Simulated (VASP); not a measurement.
OSZICAR of a VASP run on GaFe3 (space group Fm-3m):

File OSZICAR:
```
       N       E                     dE             d eps       ncg     rms          rms(c)
DAV:   1     0.232378371095E+03    0.23238E+03   -0.14383E+04  5020   0.199E+03
DAV:   2    -0.871351429291E+01   -0.24109E+03   -0.23209E+03  4700   0.419E+02
DAV:   3    -0.305493419104E+02   -0.21836E+02   -0.20675E+02  5324   0.133E+02
DAV:   4    -0.312415982903E+02   -0.69226E+00   -0.67675E+00  5309   0.261E+01
DAV:   5    -0.312603479752E+02   -0.18750E-01   -0.18705E-01  5960   0.401E+00    0.188E+01
DAV:   6    -0.297024286861E+02    0.15579E+01   -0.45453E+01  5912   0.863E+01    0.196E+01
DAV:   7    -0.310042505083E+02   -0.13018E+01   -0.15644E+01  5831   0.849E+01    0.290E+01
DAV:   8    -0.280157673313E+02    0.29885E+01   -0.16786E+01  5960   0.486E+01    0.690E+00
DAV:   9    -0.280257755424E+02   -0.10008E-01   -0.78239E-01  5448   0.118E+01    0.357E+00
DAV:  10    -0.280168391723E+02    0.89364E-02   -0.13380E-01  6589   0.359E+00    0.157E+00
DAV:  11    -0.280133671078E+02    0.34721E-02   -0.24005E-02  7203   0.186E+00    0.424E-01
DAV:  12    -0.280143397471E+02   -0.97264E-03   -0.35615E-03  5610   0.799E-01    0.320E-01
DAV:  13    -0.280144016152E+02   -0.61868E-04   -0.77755E-04  6294   0.399E-01    0.158E-01
DAV:  14    -0.280143955785E+02    0.60367E-05   -0.26142E-04  7303   0.207E-01    0.597E-02
DAV:  15    -0.280144013601E+02   -0.57816E-05   -0.41066E-05  5793   0.834E-02    0.335E-02
DAV:  16    -0.280143999849E+02    0.13753E-05   -0.71862E-06  5083   0.335E-02    0.125E-02
DAV:  17    -0.280143996888E+02    0.29609E-06   -0.23552E-06  3490   0.221E-02
   1 F= -.28014400E+02 E0= -.28014724E+02  d E =0.974123E-03  mag=     6.1936
```

### Question
Which electronic solver shows in the log?

### Answer
It is blocked Davidson (ALGO = Normal, or the opening steps of other solvers). The INCAR had ALGO = Normal.

### Question
How was spin treated?

### Answer
Collinear spin (ISPIN = 2): the summary line carries one mag value, 6.19 μB in the cell.

### Question
Can the final energy be trusted as converged?

### Answer
The run converged. It stopped with EDIFF = 1E-6, NELM = 100 (PBE GGA, plane waves, VASP's PBE PAW potentials (set 64)).  The run has a spin-polarised start.

The structure comes from a computed database's GaFe3 entry (Fm-3m); how it stands against other phases isn't given here. The cell was not relaxed at this level. The run is one of a series of settings (KPOINTS 10×10×10 Γ-centred mesh against the base run), some of them coarse on purpose.
